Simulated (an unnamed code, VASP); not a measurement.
# H56C57S12 (amorphous polythiophene with methane at 500 K): VASP beside the unnamed code, part 2 of 2

Aim: how closely do two programs agree when they are given the same cell, functional and k mesh? Of the first pair: The structure shown is the start of the unnamed-code relaxation below; VASP solves that cell, so the two are compared at the walk's first step.

VASP 6.6.1 and the unnamed code.

So far. Step 3 (VASP: single point, PBE with D4, start cell, pair 1): The run ends at a pressure of 2.63 GPa, with forces up to 5.3 eV/Å.

## Step 4: Comparison

Known differences besides the potentials themselves: fixed occupations in the unnamed code, narrow Gaussian smearing in VASP; the cutoff is 420 eV in the unnamed code and 520 eV in VASP (PREC = Accurate, projectors in real space). Total energies have different zeros and are not compared.

Forces on 10 of the 125 atoms, those with the largest forces and the largest differences (eV/Å; atoms numbered as in POSCAR):

```csv
atom,"unnamed code x, y, z","VASP x, y, z"
C13,"-1.322, 0.790, -1.640","-1.295, 0.709, -1.506"
C17,"1.067, -2.984, 2.888","1.006, -3.072, 2.813"
C23,"-0.003, -3.482, -2.818","-0.013, -3.502, -2.852"
C24,"0.821, 4.996, 0.662","0.843, 5.033, 0.637"
C27,"-0.099, 1.472, -4.197","-0.116, 1.441, -4.187"
C48,"-1.716, -1.753, 4.564","-1.722, -1.736, 4.654"
C49,"1.567, 1.269, -4.920","1.564, 1.243, -4.950"
C51,"2.035, 0.884, -2.877","1.954, 0.780, -2.767"
S60,"2.068, -1.351, 3.394","2.003, -1.338, 3.246"
H90,"-2.211, -3.224, 2.250","-2.214, -3.226, 2.245"
```

The forces differ by 41 meV/Å r.m.s., which is 3.5 % of the r.m.s. force of 1.185 eV/Å (both taken over all components).

## Step 5: unnamed code: relaxation, PBE with D4

This run makes the geometry at which the two programs are then compared. The cell compared in this pair holds 1443.41 Å³, against 1761.95 Å³ for the pair before.

The structure compared here is the end of the unnamed-code relaxation.

This is the run of step 2 again, met here at its other cell.

## Step 6: VASP: single point, PBE with D4, relaxed cell, pair 2

The same cell, functional and mesh now go to VASP, with its own data sets.

Input file INCAR:

```
SYSTEM = H56C57S12
PREC = Accurate
ENCUT = 600
EDIFF = 1E-06
NELM = 120
ISMEAR = 0
SIGMA = 0.01
LREAL = Auto
ALGO = Normal
GGA = PE
IVDW = 13
NBANDS = 272
LORBIT = 11
LWAVE = .FALSE.
LCHARG = .FALSE.
ISIF = 2
LASPH = .TRUE.
GGA_COMPAT = .FALSE.
EFERMI = MIDGAP
NCORE = 4
```

Input file POSCAR:

```
H56C57S12
1.0
   11.3722200000      0.7007360000      0.5212580000
    0.7007360000     11.2904370000     -0.5163600000
    0.5212580000     -0.5163600000     11.3355370000
C S H
57 12 56
Direct
    0.2221900000      0.4186000000      0.4305200000
    0.2518900000      0.5321000000      0.3853600000
    0.2391600000      0.5708200000      0.2749300000
    0.2732700000      0.6852500000      0.2628000000
    0.3137000000      0.7362700000      0.3645800000
    0.3586900000      0.8482200000      0.3848200000
    0.3968600000      0.8996400000      0.4879700000
    0.4339000000      0.0119700000      0.4763000000
    0.4255500000      0.0502000000      0.3640200000
    0.4549300000      0.1586800000      0.3216900000
    0.4357500000      0.2031100000      0.2136600000
    0.4741400000      0.3145700000      0.2024100000
    0.5238100000      0.3603100000      0.3017500000
    0.5708100000      0.4704600000      0.3207800000
    0.6131000000      0.5217000000      0.4220600000
    0.6498000000      0.6338900000      0.4091500000
    0.6366900000      0.6728400000      0.2975900000
    0.6638900000      0.7805700000      0.2516600000
    0.6572600000      0.8117600000      0.1363900000
    0.6937100000      0.9230100000      0.1186000000
    0.7277300000      0.9819300000      0.2201900000
    0.7690700000      0.0966500000      0.2315300000
    0.7673000000      0.1811400000      0.1500500000
    0.8160400000      0.2846800000      0.1889300000
    0.8560100000      0.2819800000      0.2998400000
    0.9114400000      0.3749600000      0.3687600000
    0.0601300000      0.6618400000      0.7480100000
    0.1565300000      0.7175600000      0.8033000000
    0.2345500000      0.6731000000      0.8797600000
    0.3160800000      0.7519400000      0.9119000000
[... 89 atom lines left out ...]
    0.1594200000      0.1799100000      0.1913900000
    0.0594300000      0.2204300000      0.0852600000
    0.9430300000      0.5011400000      0.0642200000
    0.9950100000      0.5910700000      0.1810700000
    0.8641000000      0.6451600000      0.1172000000
    0.0062800000      0.6340700000      0.0336300000
```

Input file KPOINTS:

```
Automatic mesh
0
Gamma
1 1 1
0 0 0
```

Potentials, in the order of the species: C, S and H (PBE family, release 64).

Run with:

```console
$ mpirun -np 16 vasp_gam
```

Numbers of over 12 decimals in the logs are rounded to 6 here.

The log of the run:

```text
[... set-up lines as in an earlier step ...]
 entering main loop
       N       E                     dE             d eps       ncg     rms          rms(c)
DAV:   1     0.262737877172E+04    0.26274E+04   -0.19499E+05   552   0.135E+03
DAV:   2    -0.524547739039E+03   -0.31519E+04   -0.29955E+04   696   0.282E+02
DAV:   3    -0.838528472775E+03   -0.31398E+03   -0.31049E+03   672   0.900E+01
DAV:   4    -0.847296366149E+03   -0.87679E+01   -0.87195E+01   704   0.171E+01
[...]
DAV:  17    -0.766389837258E+03    0.11788E-04   -0.89070E-06   664   0.140E-02    0.698E-03
DAV:  18    -0.766389832783E+03    0.44751E-05   -0.11676E-05   672   0.102E-02    0.852E-03
DAV:  19    -0.766389833373E+03   -0.58997E-06   -0.89156E-06   648   0.543E-03
   1 F= -.77678528E+03 E0= -.77678528E+03  d E =0.000000E+00
```

OUTCAR, selected parts (step 6):

```text
  FREE ENERGIE OF THE ION-ELECTRON SYSTEM (eV)
  ---------------------------------------------------
  free  energy   TOTEN  =      -776.7852790870 eV

  energy  without entropy=     -776.7852790870  energy(sigma->0) =     -776.78527909
```

The run ends at a pressure of -0.18 GPa, with forces up to 0.12 eV/Å.

## Step 7: Side by side

What differs besides the data sets and the points named for the pairs above, as far as they apply: the cutoff is 420 eV in the unnamed code and 600 eV in VASP (PREC = Accurate, projectors in real space). Total energies have different zeros and are not compared.

Both answers:

```csv
quantity,unnamed code,VASP,difference
pressure (GPa),-0.01,-0.18,+0.17
gap on the k mesh (eV),1.446,1.439,+0.006
```

Forces on 7 of the 125 atoms, those with the largest forces and the largest differences (eV/Å; atoms numbered as in POSCAR):

```csv
atom,"unnamed code x, y, z","VASP x, y, z"
C6,"0.002, 0.000, -0.003","-0.003, 0.052, -0.106"
C39,"0.001, 0.000, 0.001","0.042, -0.067, 0.086"
C40,"-0.004, -0.002, -0.004","-0.052, 0.068, -0.080"
S59,"-0.002, -0.001, -0.002","0.029, 0.003, 0.115"
S62,"0.003, -0.002, 0.002","-0.024, -0.014, -0.114"
S63,"-0.002, -0.002, 0.002","-0.029, 0.043, -0.104"
S69,"0.003, -0.003, 0.007","-0.050, 0.080, -0.067"
```

The forces differ by 38 meV/Å r.m.s., where the r.m.s. force is 0.006 eV/Å in the unnamed code and 0.037 eV/Å in VASP: the atoms lie near their places of rest in the unnamed code, so a percentage would say little (all taken over all components). A gap on the mesh is an upper bound, since the band edges may lie between its points.

## Step 8: What came out

```
r.m.s. force difference (single point, PBE with D4, start cell, pair 1)   : 3.5 % of the r.m.s. force
r.m.s. force difference (single point, PBE with D4, relaxed cell, pair 2) : 38 meV/Å
```

**Reading.** The r.m.s. force difference is 38 meV/Å (single point, PBE with D4, relaxed cell, pair 2), beyond the 12 meV/Å picked in this series as the mark of a large difference. What causes the difference of the single point, PBE with D4, start cell, pair 1 pair stays open here. What causes the difference of the single point, PBE with D4, relaxed cell, pair 2 pair stays open here. How closely two codes agree says nothing of how well the functional describes the real material.

[Lines on the potential files, build, host, timing and source positions are cut from VASP's logs without a mark.]

[Logs are printed without paths, hosts, clocks, repeated set-up lines and the standing remarks that a program may print on its own settings, such as how far it seeks lower states.]

[Hosts, paths, dates, database ids (printed as entryN), source tags and the programs' standing remarks are cut or masked in the printed files.]

[VASP runs that did not converge can be left out without a line of their own.]
